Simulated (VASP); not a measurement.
Computed with PBE GGA, VASP's PBE PAW potentials (set 64) (plane waves; VASP).

VASP ran on this input.

KPOINTS:
```
Automatic mesh
0
Gamma
10 10 10
0 0 0
```

File POSCAR:
```
PdIn
1
    3.2794300000     0.0000000000     0.0000000000
    0.0000000000     3.2865290000     0.0000000000
    0.0000000000     0.0000000000     3.1834760000
In Pd
1 1
Direct
  0.5000000000   0.5000000000   0.5000000000
  0.0262660000   0.0000000000   0.0000000000
```

### INCAR
```
! general
SYSTEM   =  PdIn
PREC     =  Accurate
ENCUT    =  400
LREAL    =  .FALSE.
LASPH    =  .TRUE.

! electronic loop
EDIFF    =  1E-6
NELM     =  100
ALGO     =  Normal
LMAXMIX  =  4

! smearing
ISMEAR   =  1
SIGMA    =  0.1

! functional
GGA      =  PE

! ions
ISIF     =  2

! output
LWAVE    =  .FALSE.
LCHARG   =  .FALSE.
```

POTCAR, in this order: In_d Pd (PBE.64 set). Program: vasp_std.

Output

File OSZICAR:
```
       N       E                     dE             d eps       ncg     rms          rms(c)
DAV:   1     0.143515345515E+03    0.14352E+03   -0.98301E+03  6623   0.168E+03
DAV:   2    -0.233568963290E+01   -0.14585E+03   -0.14242E+03  6718   0.367E+02
DAV:   3    -0.879259007973E+01   -0.64569E+01   -0.64103E+01  8258   0.856E+01
DAV:   4    -0.890433771103E+01   -0.11175E+00   -0.11172E+00  7878   0.106E+01
DAV:   5    -0.890949956665E+01   -0.51619E-02   -0.51618E-02  9653   0.201E+00    0.688E+00
DAV:   6    -0.873513422895E+01    0.17437E+00   -0.42000E-01  7705   0.100E+01    0.327E+00
DAV:   7    -0.869839192486E+01    0.36742E-01   -0.75640E-02  8475   0.548E+00    0.140E+00
DAV:   8    -0.869176026115E+01    0.66317E-02   -0.19664E-02  7348   0.142E+00    0.395E-01
DAV:   9    -0.869100964790E+01    0.75061E-03   -0.19264E-03  8314   0.791E-01    0.592E-02
DAV:  10    -0.869101252656E+01   -0.28787E-05   -0.50681E-05  8544   0.121E-01    0.244E-02
DAV:  11    -0.869101326941E+01   -0.74286E-06   -0.52972E-06  7418   0.237E-02
   1 F= -.86910133E+01 E0= -.86908907E+01  d E =-.367822E-03
```

**OUTCAR**
```
------------------------ aborting loop because EDIFF is reached ----------------------------------------
  FORCE on cell =-STRESS in cart. coord.  units (eV):
  Direction    XX          YY          ZZ          XY          YZ          ZX
  --------------------------------------------------------------------------------------
  Total        1.4508309      1.5109739      1.5668361      0.0000000      0.0000000      0.0000000
  in kB       67.7469832     70.5553770     73.1638819      0.0000000      0.0000000      0.0000000
  external PRESSURE =      70.4887474 kB  Pullay stress =       0.0000000 kB
  volume of cell :       34.31
      direct lattice vectors                 reciprocal lattice vectors
     3.279430000  0.000000000  0.000000000     0.304931040  0.000000000  0.000000000
     0.000000000  3.286529000  0.000000000     0.000000000  0.304272380  0.000000000
     0.000000000  0.000000000  3.183476000     0.000000000  0.000000000  0.314122048
 POSITION                                       TOTAL-FORCE (eV/Angst)
 -----------------------------------------------------------------------------------
      1.63972      1.64326      1.59174         0.415134      0.000000      0.000000
      0.08614      0.00000      0.00000        -0.415134      0.000000      0.000000
 -----------------------------------------------------------------------------------
    total drift:                                0.000017      0.000000      0.000002
  FREE ENERGIE OF THE ION-ELECTRON SYSTEM (eV)
  ---------------------------------------------------
  free  energy   TOTEN  =        -8.6910132694 eV

  energy  without entropy=       -8.6906454472  energy(sigma->0) =       -8.69089066
```
(Selected blocks of OUTCAR.)

The compound is PdIn in the CsCl type structure. The cell was not relaxed at this level, atoms are displaced from their ideal sites. The electron count is odd and the run is not spin-polarised, which forces a metal.
